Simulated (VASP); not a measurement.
Si, 4 atoms in the cell. The cell holds a slab with vacuum, 4 atoms: a = 3.869 Å, b = 3.869 Å, c = 20.103 Å, α = 90.00°, β = 90.00°, γ = 90.00°. The slab is cut from a database's or a generator's crystal, which needn't be the stable form of the element.

| Item | Value |
| --- | --- |
| Program | VASP 6.6.1 |
| Task | single point |
| Functional | PBE |
| Potentials or basis | VASP PAW PBE potentials, release 64 (Si) |
| Cutoff | 520 eV |
| k mesh | 7 × 7 × 1 |
| Occupations | fermi-dirac, width 0.02 eV |
| Spin | no spin polarisation |
| Dipole correction | yes |
| Further INCAR settings | ALGO = Normal; EDIFF = 1e-07; NBANDS = 16 |

Potentials or basis: VASP PAW PBE potentials, release 64 (Si).

The run is started by

```sh
$ cat potpaw_PBE.64/Si/POTCAR > POTCAR
$ mpirun -np 1 vasp_std > vasp.out
```

Hardware: 1 thread of Intel(R) Xeon(R) Platinum 8259CL CPU @ 2.50GHz (Skylake/Cascade Lake), on a shared host.

Task: How long does it take, and how much memory?

Result: Run time: 2.1 min on 1 thread of Intel(R) Xeon(R) Platinum 8259CL CPU @ 2.50GHz (Skylake/Cascade Lake), with other jobs on the host, peak memory 0.37 GiB. Counts: scf iterations 24, k points 16.
